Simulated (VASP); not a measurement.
Level of theory: optB88-vdW, VASP's PBE PAW potentials (set 64) (plane waves; VASP).

A VASP calculation is set up with these files.

KPOINTS:
```
Automatic mesh
0
Gamma
9 9 9
0 0 0
```

File POSCAR:
```
EuO
1.0
  0.0000000000   2.5025670946   2.5025670946
  2.5025670946   0.0000000000   2.5025670946
  2.5025670946   2.5025670946   0.0000000000
Eu O
1 1
Cart
  0.0000000000   0.0000000000   0.0000000000
  2.5025670946   2.5025670946   2.5025670946
```

**INCAR**
```
# general
SYSTEM   = EuO
PREC     = Accurate
ENCUT    = 520   # plane-wave cut-off (eV)
LREAL    = .False.   # projection in real space or not
LASPH    = .True.

# electronic loop
EDIFF    = 1E-7   # SCF stop (eV)
NELM     = 100
ALGO     = Normal   # blocked Davidson
LMAXMIX  = 6

# smearing
ISMEAR   = 0   # Gaussian
SIGMA    = 0.05

# functional
GGA      = BO
LUSE_VDW = .True.
AGGAC    = 0.0
PARAM1   = 0.1833333333
PARAM2   = 0.22

# ions
ISIF     = 2

# output
LWAVE    = .False.
LCHARG   = .False.
```

POTCAR, in this order: Eu_2 O (PBE.64 set). Program: vasp_std.

The resulting files:

OUTCAR:
```
 ion  position               nearest neighbor table
   1  0.000  0.000  0.000-   2 2.50   2 2.50   2 2.50   2 2.50   2 2.50   2 2.50
   2  0.500  0.500  0.500-   1 2.50   1 2.50   1 2.50   1 2.50   1 2.50   1 2.50
  LATTYP: Found a face centered cubic cell.
 ALAT       =     5.0051341892
 Subroutine PRICEL returns:
 Original cell was already a primitive cell.
 Subroutine GETGRP returns: Found 48 space group operations
The static configuration has the point symmetry O_h .
The dynamic configuration has the point symmetry O_h .
 Subroutine INISYM returns: Found 48 space group operations
 Subroutine IBZKPT returns following result:
 Found     35 irreducible k-points:

 Following reciprocal coordinates:
            Coordinates               Weight
  0.000000  0.000000  0.000000      1.000000
  0.111111  0.000000  0.000000      8.000000
  0.222222  0.000000  0.000000      8.000000
  0.333333  0.000000  0.000000      8.000000
  0.444444  0.000000  0.000000      8.000000
  0.111111  0.111111  0.000000      6.000000
  0.222222  0.111111  0.000000     24.000000
  0.333333  0.111111  0.000000     24.000000
  0.444444  0.111111  0.000000     24.000000
 -0.444444  0.111111  0.000000     24.000000
 -0.333333  0.111111  0.000000     24.000000
 -0.222222  0.111111  0.000000     24.000000
 -0.111111  0.111111  0.000000     12.000000
  0.222222  0.222222  0.000000      6.000000
  0.333333  0.222222  0.000000     24.000000
  0.444444  0.222222  0.000000     24.000000
 -0.444444  0.222222  0.000000     24.000000
 -0.333333  0.222222  0.000000     24.000000
 -0.222222  0.222222  0.000000     12.000000
  0.333333  0.333333  0.000000      6.000000
  0.444444  0.333333  0.000000     24.000000
 -0.444444  0.333333  0.000000     24.000000
 -0.333333  0.333333  0.000000     12.000000
  0.444444  0.444444  0.000000      6.000000
...
```

### OSZICAR
```
       N       E                     dE             d eps       ncg     rms          rms(c)
DAV:   1     0.948611986642E+02    0.94861E+02   -0.62486E+03   810   0.120E+03
DAV:   2    -0.276276915295E+01   -0.97624E+02   -0.90723E+02  1131   0.316E+02
DAV:   3    -0.115491122379E+02   -0.87863E+01   -0.85767E+01  1211   0.973E+01
DAV:   4    -0.117018164773E+02   -0.15270E+00   -0.15238E+00  1238   0.109E+01
DAV:   5    -0.117025756052E+02   -0.75913E-03   -0.75864E-03  1116   0.641E-01    0.159E+01
DAV:   6    -0.963251122870E+01    0.20701E+01   -0.14817E+01  1219   0.312E+01    0.163E+01
DAV:   7    -0.951983337424E+01    0.11268E+00   -0.62263E-01  1186   0.744E+00    0.972E+00
DAV:   8    -0.951963678714E+01    0.19659E-03   -0.95887E-02  1173   0.405E+00    0.609E-01
DAV:   9    -0.951926655776E+01    0.37023E-03   -0.21276E-03  1022   0.465E-01    0.138E-01
DAV:  10    -0.951955282599E+01   -0.28627E-03   -0.57072E-04  1132   0.288E-01    0.944E-02
DAV:  11    -0.951955467820E+01   -0.18522E-05   -0.44985E-05  1194   0.760E-02    0.250E-02
DAV:  12    -0.951955706169E+01   -0.23835E-05   -0.37923E-06   857   0.198E-02    0.105E-03
DAV:  13    -0.951955717035E+01   -0.10867E-06   -0.17018E-07   957   0.475E-03    0.130E-03
DAV:  14    -0.951955722119E+01   -0.50833E-07   -0.18779E-08   543   0.194E-03
   1 F= -.95195572E+01 E0= -.95195572E+01  d E =-.514786E-13
```

File OUTCAR:
```
------------------------ aborting loop because EDIFF is reached ----------------------------------------
  FORCE on cell =-STRESS in cart. coord.  units (eV):
  Direction    XX          YY          ZZ          XY          YZ          ZX
  --------------------------------------------------------------------------------------
  Total       -0.6578971     -0.6578971     -0.6578971      0.0000000      0.0000000     -0.0000000
  in kB      -33.6264768    -33.6264768    -33.6264768      0.0000000      0.0000000     -0.0000000
  external PRESSURE =     -33.6264768 kB  Pullay stress =       0.0000000 kB
  volume of cell :       31.35
      direct lattice vectors                 reciprocal lattice vectors
     0.000000000  2.502567095  2.502567095    -0.199794843  0.199794843  0.199794843
     2.502567095  0.000000000  2.502567095     0.199794843 -0.199794843  0.199794843
     2.502567095  2.502567095  0.000000000     0.199794843  0.199794843 -0.199794843
  FREE ENERGIE OF THE ION-ELECTRON SYSTEM (eV)
  ---------------------------------------------------
  free  energy   TOTEN  =        -9.5195572212 eV

  energy  without entropy=       -9.5195572212  energy(sigma->0) =       -9.51955722
```
(Selected blocks of OUTCAR.)

### OUTCAR
```
 val. band max:        1.2662349763   @ k =   0.4444   0.4444   0.0000

 cond. band min:       4.1464633190   @ k =   0.4444   0.4444   0.0000


 Fermi energy:         1.5056298223

 k-point     1 :       0.0000    0.0000    0.0000
  band No.  band energies     occupation
      1     -13.9716      2.00000
      2     -13.1571      2.00000
      3     -13.1571      2.00000
      4     -13.1571      2.00000
      5       1.2403      2.00000
      6       1.2403      2.00000
      7       1.2403      2.00000
      8       5.7121      0.00000
      9       7.2803      0.00000
     10       7.2803      0.00000
     11       7.2803      0.00000

 k-point     2 :       0.1111    0.0000    0.0000
  band No.  band energies     occupation
      1     -14.4813      2.00000
      2     -13.1705      2.00000
      3     -13.1705      2.00000
      4     -12.6934      2.00000
      5       0.8252      2.00000
      6       1.0348      2.00000
      7       1.0348      2.00000
      8       6.3467      0.00000
      9       7.1791      0.00000
     10       7.5595      0.00000
     11       7.5595      0.00000

 k-point     3 :       0.2222    0.0000    0.0000
  band No.  band energies     occupation
      1     -15.1903      2.00000
      2     -13.2040      2.00000
      3     -13.2040      2.00000
      4     -12.1007      2.00000
      5       0.0017      2.00000
      6       0.5713      2.00000
      7       0.5713      2.00000
      8       7.1577      0.00000
      9       7.8223      0.00000
     10       8.3385      0.00000
     11       8.3385      0.00000

 k-point     4 :       0.3333    0.0000    0.0000
  band No.  band energies     occupation
      1     -15.7521      2.00000
      2     -13.2412      2.00000
      3     -13.2412      2.00000
      4     -11.6698      2.00000
      5      -0.7437      2.00000
      6       0.1164      2.00000
      7       0.1164      2.00000
      8       7.4817      0.00000
      9       9.4000      0.00000
...
```

The 4f electrons are frozen in the core of the lanthanide potential, so 4f levels, which can set the real gap, and their magnetism are missing.

The compound is EuO in the rock salt structure. This cell is one point of a volume scan, at 1.03 of the reference volume.
